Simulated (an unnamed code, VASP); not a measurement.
**Cross-check of MoS2 (armchair MoS2 ribbon N=7 bare edges) between VASP and the unnamed code**

One calculation is typed for both programs; each brings its own data sets. How far apart do they land? Of the first pair: The structure shown is the start of the unnamed-code relaxation below; VASP solves that cell, so the two are compared at the walk's first step.

Main program and level: unnamed code; plane waves, with VASP 6.6.1 beside it; PBE.

## (1) The starting structure

The cell holds 21 atoms: 7 Mo and 14 S. Its edges and angles: a = 16.540 Å, b = 10.120 Å, c = 5.508 Å, α = 90.0°, β = 90.0°, γ = 90.0°. Vacuum lies along a and b. The structure's axis is c.

## (2) the unnamed code: relaxation, PBE

The unnamed code runs on its default PAW (the set named soft_2) files.

The two programs are compared at the cell with which this relaxation starts, whose forces are those of its first step.

Input file input.yaml:

```yaml
crystal:
  lattice:
    - [16.54, 0.0, 0.0]
    - [0.0, 10.12, 0.0]
    - [0.0, 0.0, 5.5079215681]
  atoms:
    - { symbol: Mo, position: [0.211608222, 0.5, 0.0], spin: 0.3 }
    - { symbol: Mo, position: [0.403869407, 0.5, 0.0] }
    - { symbol: Mo, position: [0.596130593, 0.5, 0.0] }
    - { symbol: Mo, position: [0.788391778, 0.5, 0.0], spin: 0.3 }
    - { symbol: S, position: [0.211608222, 0.654150198, 0.333333333] }
    - { symbol: S, position: [0.211608222, 0.345849802, 0.333333333] }
    - { symbol: S, position: [0.403869407, 0.654150198, 0.333333333] }
    - { symbol: S, position: [0.403869407, 0.345849802, 0.333333333] }
    - { symbol: S, position: [0.596130593, 0.654150198, 0.333333333] }
    - { symbol: S, position: [0.596130593, 0.345849802, 0.333333333] }
    - { symbol: S, position: [0.788391778, 0.654150198, 0.333333333] }
    - { symbol: S, position: [0.788391778, 0.345849802, 0.333333333] }
    - { symbol: Mo, position: [0.307738815, 0.5, 0.5] }
    - { symbol: Mo, position: [0.5, 0.5, 0.5] }
    - { symbol: Mo, position: [0.692261185, 0.5, 0.5] }
    - { symbol: S, position: [0.307738815, 0.654150198, 0.833333333] }
    - { symbol: S, position: [0.307738815, 0.345849802, 0.833333333] }
    - { symbol: S, position: [0.5, 0.654150198, 0.833333333] }
    - { symbol: S, position: [0.5, 0.345849802, 0.833333333] }
    - { symbol: S, position: [0.692261185, 0.654150198, 0.833333333] }
    - { symbol: S, position: [0.692261185, 0.345849802, 0.833333333] }
magnetization:
  spin_polarized: true
kpoints:
  mp_grid: { grid: [1, 1, 15] }
scf:
  occupations: { method: fermi_dirac, width: 0.05 }
hamiltonian:
  xc: pbe
relax:
  cell: { fix: [a, b, alpha, beta, gamma] }
  max_steps: 45
  f_tol: 0.03
```

Launch:

```console
> dft run input.yaml --threads 4 --pin off --max-ram 16384MiB --backend cpu --events-out ev --progress --plain --runs-dir out
```

Numbers of over 12 decimals in the logs are rounded to 6 here.

What it wrote:

```text
Engine: dft, aarch64-unknown-linux-gnu
Pseudopotentials: kind: paw
Pseudopotential: Mo, paw, valence charge 14, recommended cutoff 420 eV (normal), Mo.paw
Pseudopotential: S, paw, valence charge 6, recommended cutoff 420 eV (normal), S.paw
Functional definition: PBE
  parameter kappa = 0.804
  parameter beta = 0.066725
  exchange = pbe_x(kappa = kappa, mu = beta*pi^2/3)
  correlation = pbe_c(beta = beta)
Crystal: 21 atoms, lattice volume = 921.942 Å³
Basis set: ecut = 420 eV, 17997 PW (Γ), exchange–correlation on 240×144×80 points (8 copies of the dense FFT grid, shifted against one another)
Bands: 113, of which v1, the nominal top of the filled ones, is band 91 counted from 1 (90 counted from 0)
Symmetry: 4 space group operations
Space group: Pmm2 (ITA 25), of the structure as read, at distance tolerance 9.7e-5 Å
Magnetic group: BNS 25.57 (UNI 155), of the structure as read, at distance tolerance 9.7e-5 Å
k-points: 8 of 15 (time reversal used)
Non-local potential: Mo, projectors of the file, l = 0: 3, l = 1: 2, l = 2: 2, l = 3: 1
Non-local potential: S, projectors of the file, l = 0: 2, l = 1: 2, l = 2: 2
PAW form: soft (Blöchl's): semilocal exchange-correlation on the pseudo side does not see the compensation charge
PAW one-centre angular grid: Mo, 590 points (default); XC on 64 Gauss nodes
PAW one-centre angular grid: S, 110 points (default); XC on 64 Gauss nodes
Initial density: superposition of atomic densities (neutral atoms: chi_scale 0, normalization atom)
Starting moments: Σ|m| = 0.6 μB on 2 of 21 sites
Initial wavefunctions: pseudopotential atomic-orbital guess
Functional: x = pbe(κ = 0.804, μ = 0.219515), c = pbe(β = 0.066725)
SCF iter   1: F=—  HF=-47342.253343 eV  |F-HF|=—  |Δ(HF+E_count)|=         —  Δρ=2.97e-2 (↑2.97e-2 ↓2.89e-2)  dr2=5.49e1  dr2_m=8.64e-3  M=0.151 μB ∫|m|=0.544 μB  β_m=0.30  ethr=3.10e-3  ⟨swp⟩=8.3  Hψ=8099  notcnv=0
Mixer restart at iter 1: flushing history
preconditioner: auto → LDOS  [metal: Δε(μ)=0.054 eV  Ē_g=7.984 eV  σ=0.050 eV  W_gap=0.26  n_scr=142 (ndim 8)  ℏωp=13.7 eV  f_vac=0.496  D(μ)=2.75/eV (n_scr^D=8)]
spin=Collinear: LDOS preconditioning applied to the charge; magnetization (m = ρ↑ − ρ↓) channel mixes plain (no charge-response kernel on spin).
SCF iter   2: F=—  HF=-47332.569133 eV  |F-HF|=—  |Δ(HF+E_count)|=    9.68e0  Δρ=1.15e-2 (↑1.15e-2 ↓1.11e-2)  dr2=9.36e0  dr2_m=5.85e-3  M=0.031 μB ∫|m|=0.561 μB  β_m=0.32  ethr=3.10e-3  ⟨swp⟩=3.0  Hψ=4010  notcnv=0  defer=128
preconditioner: auto → Resta (q_TF=auto, 2.082 Å⁻¹)  ε∞=4.7  [insulator: Δε(μ)=0.256 eV  Ē_g=7.168 eV  σ=0.050 eV  W_gap=0.85  n_scr=142 (ndim 8)  ℏωp=13.7 eV  f_vac=0.503  D(μ)=0.73/eV (n_scr^D=0)  ε∞_Penn≈4.7  vacuum switching on, ρ_ref=3.7e-3 e/Å³]
spin=Collinear: Resta preconditioning applied to the charge; magnetization (m = ρ↑ − ρ↓) channel mixes plain (no charge-response kernel on spin).
SCF iter   3: F=—  HF=-47331.588893 eV  |F-HF|=—  |Δ(HF+E_count)|=   9.80e-1  Δρ=7.55e-3 (↑7.55e-3 ↓7.51e-3)  dr2=2.25e0  dr2_m=2.71e-3  M=0.059 μB ∫|m|=0.529 μB  β_m=0.42  ethr=3.10e-3  ⟨swp⟩=3.6  Hψ=3041  notcnv=0  defer=97
SCF iter   4: F=—  HF=-47331.158840 eV  |F-HF|=—  |Δ(HF+E_count)|=   4.30e-1  Δρ=3.71e-3 (↑3.68e-3 ↓3.71e-3)  dr2=6.89e-1  dr2_m=1.10e-3  M=0.050 μB ∫|m|=0.471 μB  β_m=0.49  ethr=1.23e-3  ⟨swp⟩=3.3  Hψ=2925  notcnv=0  defer=97
SCF iter   5: F=—  HF=-47331.133900 eV  |F-HF|=—  |Δ(HF+E_count)|=   2.49e-2  Δρ=2.21e-3 (↑2.21e-3 ↓2.19e-3)  dr2=4.21e-1  dr2_m=5.88e-4  M=0.034 μB ∫|m|=0.414 μB  β_m=0.43  ethr=3.79e-4  ⟨swp⟩=3.2  Hψ=3000  notcnv=0  defer=102
SCF iter   6: F=—  HF=-47331.101398 eV  |F-HF|=—  |Δ(HF+E_count)|=   3.25e-2  Δρ=8.09e-4 (↑7.61e-4 ↓8.09e-4)  dr2=3.28e-2  dr2_m=4.04e-4  M=0.036 μB ∫|m|=0.374 μB  β_m=0.49  ethr=2.32e-4  ⟨swp⟩=2.8  Hψ=2529  notcnv=0  defer=102
SCF iter   7: F=—  HF=-47331.105172 eV  |F-HF|=—  |Δ(HF+E_count)|=         —  Δρ=5.87e-4 (↑5.87e-4 ↓5.26e-4)  dr2=7.81e-3  dr2_m=1.58e-3  M=0.015 μB ∫|m|=0.235 μB  β_m=0.49  ethr=1.80e-5  ⟨swp⟩=2.2  Hψ=2725  notcnv=0  defer=102
SCF iter   8: F=—  HF=-47331.106082 eV  |F-HF|=—  |Δ(HF+E_count)|=   9.09e-4  Δρ=3.76e-4 (↑3.76e-4 ↓3.36e-4)  dr2=2.41e-3  dr2_m=7.75e-4  M=0.012 μB ∫|m|=0.187 μB  β_m=0.74  ethr=4.29e-6  ⟨swp⟩=1.9  Hψ=2160  notcnv=0  defer=102
SCF iter   9: F=—  HF=-47331.107455 eV  |F-HF|=—  |Δ(HF+E_count)|=   1.37e-3  Δρ=3.07e-4 (↑3.07e-4 ↓2.98e-4)  dr2=6.99e-3  dr2_m=1.57e-4  M=0.006 μB ∫|m|=0.097 μB  β_m=0.56  ethr=1.33e-6  ⟨swp⟩=2.4  Hψ=3392  notcnv=0  defer=102
SCF iter  10: F=—  HF=-47331.106807 eV  |F-HF|=—  |Δ(HF+E_count)|=   6.48e-4  Δρ=1.24e-4 (↑1.24e-4 ↓1.23e-4)  dr2=3.17e-4  dr2_m=8.44e-5  M=0.005 μB ∫|m|=0.077 μB  β_m=0.66  ethr=1.33e-6  ⟨swp⟩=2.0  Hψ=2545  notcnv=0  defer=102
[...]
iter 1 solved again at ethr=1.47e-7 eV; its pass at ethr=3.10e-3 eV (dr2=2.67e-4 eV) is discarded
SCF iter   1: F=—  HF=-47331.830979 eV  |F-HF|=—  |Δ(HF+E_count)|=         —  Δρ=4.56e-6 (↑4.56e-6 ↓4.56e-6)  dr2=1.16e-7  dr2_m=1.18e-13  M=-0.000 μB ∫|m|=0.000 μB  β_m=0.65  ethr=1.47e-7  ⟨swp⟩=4.0  Hψ=14240  notcnv=0
[...]
SCF iter   7: F=-47331.830974 eV  HF=-47331.830974 eV  |F-HF|=1.82e-10  |Δ(HF+E_count)|=  1.46e-11  Δρ=3.91e-8 (↑3.90e-8 ↓3.91e-8)  dr2=1.71e-10  dr2_m=8.48e-16  M=0.000 μB ∫|m|=0.000 μB  ethr=1.00e-12  ⟨swp⟩=4.0  Hψ=4902  notcnv=0
the starting moments were not kept: the SCF closed with an absolute magnetisation of 1.4e-7 μB, where they sum to 0.6 μB in size (2 sites). That is at most 0.1 of that sum. Measured as dr2_m measures the in/out step, that magnetisation stands 5.7e-16 eV from none, at or under the dr2_threshold of 2.1e-10 eV: it is no larger than a step whose dr2_m would equal this threshold.
SCF 7 converged in 7 iterations: F = -47331.830974 eV  dr2 = 1.71e-10
relax step   7: F+E_penalty+E_count = -47331.83097409 eV  Δ(F+E_penalty+E_count) = +3.454e-4 eV  max|allowed force component| = 1.519e-2 eV/Å  Δτ_max = 0.0000 Å  P = +0.021 GPa  Ω = 913.674 Å³  fix = [a, b, alpha, beta, gamma]  reactions: a +0.002, b +0.044 GPa  stress off target by 1.67e-2 GPa on what of the cell is left free  SCF on the basis re-selected at this cell (its energy is not comparable with the rows above)  (7 SCF iters)
basis re-selected at this cell: Δ(F+E_penalty+E_count) = +3.454e-4 eV, ΔP = +0.000 GPa vs the last step (what re-selecting the basis moved, of the pressure what is left beyond the Pulay correction that the steps carried, after the strain that the cell walked since its last selection, with what the two solves' SCF thresholds leave and, on support functions, any second-order correction that the steps lacked; it is no m [...]
SCF converged after 7 iterations
Magnetization: 0.0000 μB (91.0000 up, 91.0000 down)
Absolute magnetization: 0.0000 μB (∫|ρ↑−ρ↓|, with the PAW one-centre terms)
Spin contamination: 0.0000 ħ² per cell (⟨S²⟩ above its minimum at these occupations)
Per-site moments (μB) at R_I (Å): [(7.2350914822501e-9, 0.943488), (-7.773737162353782e-9, 0.992494), (-7.77373716235379e-9, 0.992494), (7.2350914822501054e-9, 0.943488), (-3.925802659748372e-9, 0.943488), (-3.925802664545082e-9, 0.943488), (-7.713336627441217e-10, 0.994164), (-7.713336213571058e-10, 0.994164), (-7.713336627441228e-10, 0.994164), (-7.713336213571065e-10, 0.994164), (-3.925802659748374e-9, 0.943488),  [...]
Free energy (F): -47331.830974 eV
Harris-Foulkes:  -47331.830974 eV  (|F-HF|=1.82e-10)
Internal energy: -47331.824787 eV  (E = F + TS)
E sigma→0 (E₀):  -47331.827880 eV
Entropy (-TS):   -0.006187 eV (-0.295 meV/atom)
Fermi energy:    1.377564 eV
--- Per-component energies (eV) ---
  E_band       = -2771.227969
  E_kinetic    = 4578.533093
  E_local      = -50570.182211  (includes V_loc(G=0)·N_el)
  E_nonlocal   = 1397.622266
  E_hartree    = 22858.703306
  E_xc         = -2639.067432
  E_vxc        = -2820.213250  (∫ρ·V_xc dr)
  E_paw        = -30811.444165  (= ΣΔE_a)
  E_vpaw       = -1074.394746  (= ΣTr[D̂ρ^β])
  E_aug_tail   = 0.000302  (compensation charges beyond the density's cutoff)
  E_ewald      = 7854.010055
  E_smearing   = -0.006187  (= −TS)
  E_closure    = 0.000000  (closes the sum)
  Σ components = -47331.830974   (vs F -47331.830974, Δ=0.00e0)
--- Forces (eV/Å), atoms counted from 1 ---
  atom   1  Mo     0.01519495     0.00000000    -0.01277727
  atom   2  Mo     0.00367566    -0.00000000     0.00100147
  atom   3  Mo    -0.00367566    -0.00000000     0.00100147
  atom   4  Mo    -0.01519495     0.00000000    -0.01277727
  atom   5  S     -0.00911118     0.00552209     0.00525550
  atom   6  S     -0.00911118    -0.00552209     0.00525550
  atom   7  S     -0.00182130    -0.00222225     0.00136745
  atom   8  S     -0.00182130     0.00222225     0.00136745
  atom   9  S      0.00182130    -0.00222225     0.00136745
  atom  10  S      0.00182130     0.00222225     0.00136745
  atom  11  S      0.00911118     0.00552209     0.00525550
  atom  12  S      0.00911118    -0.00552209     0.00525550
  atom  13  Mo     0.01400176    -0.00000000     0.00833409
  atom  14  Mo     0.00000000     0.00000000    -0.00020026
  atom  15  Mo    -0.01400176    -0.00000000     0.00833409
  atom  16  S     -0.00345816    -0.00265717    -0.00534277
  atom  17  S     -0.00345816     0.00265717    -0.00534277
  atom  18  S     -0.00000000    -0.00049532     0.00097782
  atom  19  S     -0.00000000     0.00049532     0.00097782
  atom  20  S      0.00345816    -0.00265717    -0.00534277
  atom  21  S      0.00345816     0.00265717    -0.00534277
  max |Σ_I F_I| component: 7.32e-6 eV/Å
--- Stress (GPa, compression-positive) ---
        0.001725      -0.000000      -0.000000
       -0.000000       0.044092      -0.000000
       -0.000000      -0.000000       0.016734
  P = ⅓ Tr σ = 0.0209 GPa (0.209 kbar)
--- Relaxed structure (6 steps of the walk, 6 accepted, 1 SCFs on fresh bases) ---
  F+E_penalty+E_count = -47331.83097409 eV   max|allowed force component| = 1.519e-2 eV/Å   (the final SCF, on the basis selected at the relaxed cell)
  cell:  # Å, volume = 913.6737 Å³
    - [16.54, 0, 0]
    - [0, 10.12, 0]
    - [0, 0, 5.458523]
  atoms:
    - { symbol: Mo, position: [0.221403, 0.500000, 0.020964] }
    - { symbol: Mo, position: [0.403430, 0.500000, -0.00516004] }
    - { symbol: Mo, position: [0.596570, 0.500000, -0.00516004] }
    - { symbol: Mo, position: [0.778597, 0.500000, 0.020964] }
    - { symbol: S, position: [0.206002, 0.653655, 0.324690] }
    - { symbol: S, position: [0.206002, 0.346345, 0.324690] }
    - { symbol: S, position: [0.401684, 0.652054, 0.334618] }
    - { symbol: S, position: [0.401684, 0.347946, 0.334618] }
    - { symbol: S, position: [0.598316, 0.652054, 0.334618] }
    - { symbol: S, position: [0.598316, 0.347946, 0.334618] }
    - { symbol: S, position: [0.793998, 0.653655, 0.324690] }
    - { symbol: S, position: [0.793998, 0.346345, 0.324690] }
    - { symbol: Mo, position: [0.302396, 0.500000, 0.507718] }
    - { symbol: Mo, position: [0.5, 0.500000, 0.499799] }
    - { symbol: Mo, position: [0.697604, 0.500000, 0.507718] }
    - { symbol: S, position: [0.308053, 0.657824, 0.829059] }
    - { symbol: S, position: [0.308053, 0.342176, 0.829059] }
    - { symbol: S, position: [0.5, 0.654956, 0.833179] }
    - { symbol: S, position: [0.5, 0.345044, 0.833179] }
    - { symbol: S, position: [0.691947, 0.657824, 0.829059] }
    - { symbol: S, position: [0.691947, 0.342176, 0.829059] }
```

The job ended after 8.9 min (4 threads of Arm Neoverse V1, shared host; peak memory 2.7 GiB).

(Part 1 of 3 ends here.)

[Lines on the potential files, build, host, timing and source positions are cut from VASP's logs without a mark.]

[Logs are printed without paths, hosts, clocks, repeated set-up lines and the standing remarks that a program may print on its own settings, such as how far it seeks lower states.]

[Hosts, paths, dates, database ids (printed as entryN), source tags and the programs' standing remarks are cut or masked in the printed files.]

[VASP runs that did not converge can be left out without a line of their own.]
